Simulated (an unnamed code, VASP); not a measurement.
# Hf in two plane-wave programs, part 2 of 2

Aim: how closely do two programs agree when they are given the same cell, functional and k mesh? The cell is taken from a series of runs on this material, whose earlier steps may have relaxed, scaled, displaced or heated it; both programs get it as it stands.

VASP 6.6.1 and the unnamed code.

So far. Step 5 (unnamed code: single point, PBE, pair 2): The run ends at a pressure of 0.19 GPa, with forces up to 0.22 eV/Å. Step 6 (VASP: single point, PBE, pair 2): The run ends at a pressure of -0.16 GPa, with forces up to 0.23 eV/Å.

## Step 8: VASP: single point, PBE, pair 3

Level of this step: PBE; plane waves and PAW (Hf_pv) (VASP).

A single point takes one fixed geometry, so differences don't come from the geometry; what else differs is listed under the comparison.

Contents of INCAR:

```
SYSTEM = Hf
PREC = Accurate
ENCUT = 500
EDIFF = 1E-06
NELM = 120
ISMEAR = 1
SIGMA = 0.2
LREAL = .FALSE.
ALGO = Normal
GGA = PE
NBANDS = 26
LASPH = .TRUE.
LORBIT = 11
LWAVE = .FALSE.
LCHARG = .FALSE.
ISIF = 2
GGA_COMPAT = .FALSE.
KPAR = 2
```

Contents of POSCAR:

```
Hf
1.0
   -1.7720031760      1.7720031760      1.7720031760
    0.0000000000     -3.5440063520      3.5440063520
    5.3160095280      1.7720031760      1.7720031760
Hf
4
Direct
    0.0398561932      0.0000000000      0.9914842855
    0.7101438068      0.5000000000      0.2585157145
    0.4601438068      0.0000000000      0.5085157145
    0.2898561932      0.5000000000      0.7414842855
```

Contents of KPOINTS:

```
Automatic mesh
0
Gamma
14 8 8
0 0 0
```

The projector-augmented-wave data sets are Hf_pv (PBE family, release 64).

Command:

```sh
mpirun -np 2 vasp_std
```

Numbers of over 12 decimals in the logs are rounded to 6 here.

Output:

```text
[... set-up lines as in an earlier step ...]
 entering main loop
       N       E                     dE             d eps       ncg     rms          rms(c)
DAV:   1     0.145838529492E+03    0.14584E+03   -0.21992E+04 15256   0.142E+03
DAV:   2    -0.319543674098E+02   -0.17779E+03   -0.17432E+03 17752   0.337E+02
DAV:   3    -0.402468985274E+02   -0.82925E+01   -0.80036E+01 20386   0.440E+01
DAV:   4    -0.404496441939E+02   -0.20275E+00   -0.20040E+00 18028   0.677E+00
[...]
DAV:  12    -0.390420411970E+02    0.17878E-04   -0.10741E-04 17822   0.584E-02    0.155E-01
DAV:  13    -0.390420422832E+02   -0.10861E-05   -0.26519E-05 18594   0.328E-02    0.213E-02
DAV:  14    -0.390420424150E+02   -0.13186E-06   -0.18377E-06  9840   0.818E-03
   1 F= -.39042042E+02 E0= -.39043000E+02  d E =0.287133E-02
```

Parts of OUTCAR (step 8):

```text
  Total       -0.2583655      0.2207225      0.2207225     -0.4344608     -0.1178525     -0.4344609
  in kB       -4.6497718      3.9723145      3.9723145     -7.8189363     -2.1209764     -7.8189385
  external PRESSURE =       1.0982858 kB  Pullay stress =       0.0000000 kB

 POSITION                                       TOTAL-FORCE (eV/Angst)
 -----------------------------------------------------------------------------------
      5.20011      1.82754      1.82754         0.040389      0.022490      0.022490
      0.11589     -0.05554      3.48847        -0.040389     -0.022490     -0.022490
      1.88790      1.71647      1.71647         0.353615     -0.164987     -0.164987
      3.42811      0.05554      3.59954        -0.353615      0.164987      0.164987
 -----------------------------------------------------------------------------------
    total drift:                                0.000000      0.000000      0.000000

  FREE ENERGIE OF THE ION-ELECTRON SYSTEM (eV)
  ---------------------------------------------------
  free  energy   TOTEN  =       -39.0420424150 eV

  energy  without entropy=      -39.0449137488  energy(sigma->0) =      -39.04299953

[... 2 parts as in an earlier step ...]

[... 1 further part left out ...]
[key lines of the parts left out:]
E-fermi :   4.6269
```

The run ends at a pressure of 0.11 GPa, with forces up to 0.42 eV/Å.

## Step 9: unnamed code: single point, PBE, pair 3

The same cell, functional, mesh and smearing now go to the unnamed code, which takes its cutoff from its data sets.

The cell is taken from a series of runs on this material, whose earlier steps may have relaxed, scaled, displaced or heated it; both programs get it as it stands.

Contents of input.yaml:

```yaml
crystal:
  lattice:
    - [-1.772003176, 1.772003176, 1.772003176]
    - [0.0, -3.544006352, 3.544006352]
    - [5.316009528, 1.772003176, 1.772003176]
  atoms:
    - { symbol: Hf, position: [0.0398561932, 0.0, -0.0085157145] }
    - { symbol: Hf, position: [0.7101438068, 0.5, 0.2585157145] }
    - { symbol: Hf, position: [0.4601438068, 0.0, 0.5085157145] }
    - { symbol: Hf, position: [0.2898561932, 0.5, 0.7414842855] }
kpoints:
  mp_grid: { grid: [14, 8, 8] }
hamiltonian:
  xc: pbe
  pseudopotentials: { kind: paw, paw: { folder: soft_1 } }
scf:
  occupations: { method: methfessel_paxton, width: 0.2 }
output:
  forces: true
  stress: true
  eigenvalues: true
```

Command:

```sh
dft run input.yaml --threads 4 --pin off --max-ram 16384MiB --backend cpu --events-out ev --progress --plain --runs-dir out
```

Output:

```text
[...]
Crystal: 4 atoms, lattice volume = 89.025 Å³
Basis set: ecut = 420 eV, 1739 PW (Γ), exchange–correlation on 48×72×80 points (8 copies of the dense FFT grid, shifted against one another)
Bands: 63, of which v1, the nominal top of the filled ones, is band 52 counted from 1 (51 counted from 0)
Symmetry: 4 space group operations
[...]
k-points: 290 of 896
[...]
k-point 0: bands = [... 48 lower, 17.2230, 17.2275, 17.5242, 17.8279, 17.9678, 19.0054, 19.3306, 19.5542, ... 7 higher]
  k-point 1: bands = [... 48 lower, 17.1697, 17.4148, 17.5289, 17.8090, 17.9568, 18.8763, 19.2651, 19.4993, ... 7 higher]
  k-point 2: bands = [... 48 lower, 17.2487, 17.5422, 17.5720, 17.7259, 18.0818, 18.5533, 19.0828, 19.3252, ... 7 higher]
  k-point 289: bands = [... 48 lower, 16.6794, 16.6794, 17.4600, 17.4600, 18.7595, 18.7595, 19.7922, 19.7922, ... 7 higher]
[key lines of the parts left out:]
SCF converged after 9 iterations
Free energy (F): -62888.177046 eV
Fermi energy:    17.936368 eV
P = ⅓ Tr σ = 0.4714 GPa (4.714 kbar)
```

Run time: 22 s. Hardware: 4 threads of Arm Neoverse V2, shared host; peak memory 1.2 GiB.

The run ends at a pressure of 0.47 GPa, with forces up to 0.41 eV/Å.

## Step 10: Comparison

What differs besides the data sets and the points named for the pairs above, as far as they apply: the data sets hold 104 valence electrons in the unnamed code (on its PAW soft_1 files) and 40 in VASP. Total energies have different zeros and are not compared.

Compared:

```csv
quantity,unnamed code,VASP,difference
pressure (GPa),0.47,0.11,+0.36
```

Forces (eV/Å; atoms numbered as in POSCAR):

| atom | unnamed code x, y, z | VASP x, y, z |
| --- | --- | --- |
| Hf1 | 0.048, 0.023, 0.023 | 0.040, 0.022, 0.022 |
| Hf2 | -0.048, -0.023, -0.023 | -0.040, -0.022, -0.022 |
| Hf3 | 0.342, -0.165, -0.165 | 0.354, -0.165, -0.165 |
| Hf4 | -0.342, 0.165, 0.165 | -0.354, 0.165, 0.165 |

The forces differ by 5.6 meV/Å r.m.s., which is 3.2 % of the r.m.s. force of 0.174 eV/Å (both taken over all components).

## Step 11: Results

| Item | Value |
| --- | --- |
| difference in pressure (single point, PBE, pair 1) | 0.33 GPa |
| r.m.s. force difference (single point, PBE, pair 2) | 2.7 meV/Å |
| r.m.s. force difference (single point, PBE, pair 3) | 5.6 meV/Å |

The r.m.s. force difference is 5.6 meV/Å (single point, PBE, pair 3), within the 12 meV/Å picked in this series as the mark of a large difference. The data sets hold unlike numbers of valence electrons (104 in the unnamed code and 40 in VASP), so part of the differences may come from the potentials. 1 further pair of this series is not shown here. Such differences can come from data sets, numerical settings and the points named under the comparisons, not from the functional's error against experiment.

[Lines on the potential files, build, host, timing and source positions are cut from VASP's logs without a mark.]

[Logs are printed without paths, hosts, clocks, repeated set-up lines and the standing remarks that a program may print on its own settings, such as how far it seeks lower states.]

[Hosts, paths, dates, database ids (printed as entryN), source tags and the programs' standing remarks are cut or masked in the printed files.]

[VASP runs that did not converge can be left out without a line of their own.]
